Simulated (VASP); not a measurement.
Consider the following.

```
CELL_PARAMETERS angstrom
      3.62575     0.00000     0.00000
      0.00000     3.62575     0.00000
      0.00000     0.00000     3.62575
ATOMIC_POSITIONS crystal
  Cu 0.00000 0.50000 0.50000
  Cu 0.50000 0.00000 0.50000
  Cu 0.50000 0.50000 0.00000
  Au 0.00000 0.00000 0.00000
```

Method: MS2 meta-GGA, VASP's PBE PAW potentials (set 64) (plane waves; VASP). Run with 520 eV cut-off, 8×8×8 Γ-centred mesh, first-order Methfessel-Paxton smearing of 0.10 eV, potentials Cu Au.

Q: Give the stress tensor in GPa (positive for a compressed cell).

A: 
```
12.88   0.00   0.00
 0.00  12.88   0.00
 0.00   0.00  12.88
```
The pressure is its mean diagonal, 12.88 GPa.

The compound is Cu3Au in the L1_2 structure. This cell is one point of a volume scan, at 0.94 of the reference volume.
